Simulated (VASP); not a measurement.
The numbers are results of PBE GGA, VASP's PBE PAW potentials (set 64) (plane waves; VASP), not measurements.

VASP ran on this input.

INCAR:
```
# general
SYSTEM = LiCl
PREC   = Accurate
ENCUT  = 520   # plane-wave cut-off (eV)
LREAL  = .False.   # projection in real space or not
LASPH  = .True.   # aspherical one-centre terms

# electronic loop
EDIFF  = 1E-6   # SCF stop (eV)
NELM   = 100   # most electronic steps
ALGO   = Normal   # blocked Davidson

# smearing
ISMEAR = 0   # Gaussian
SIGMA  = 0.05   # width (eV)

# functional
GGA    = PE   # PBE

# ions
ISIF   = 2   # forces and stress, cell fixed

# output
LWAVE  = .False.
LCHARG = .False.
```

**POSCAR**
```
LiCl
1
    0.0000000000     2.5060050000     2.6410970000
    2.5897710000     0.0000000000     2.6410970000
    2.5897710000     2.5060050000     0.0000000000
Li Cl
1 1
Direct
  0.0000000000   0.0000000000   0.0000000000
  0.4893200000   0.5106800000   0.5106800000
```

### KPOINTS
```
Automatic mesh
0
Gamma
8 8 8
0 0 0
```

POTCAR, in this order: Li_sv Cl (PBE.64 set). Program: vasp_std.

### Question
What will the output report for the number of irreducible k-points (NKPTS), number of bands (NBANDS), largest plane-wave count, number of space-group operations, FFT grid (NGX, NGY, NGZ)?

### Answer

The number of irreducible k-points (NKPTS) comes out as 95. The number of bands (NBANDS) comes out as 9 and the largest plane-wave count comes out as 950. The number of space-group operations is 4. The FFT grid (NGX, NGY, NGZ) is 28 × 28 × 28.

The compound is LiCl in a distorted rock salt structure: the cell is strained from cubic to face-centred orthorhombic, and the atoms are displaced from their ideal sites, which lowers the symmetry. The cell was not relaxed at this level.
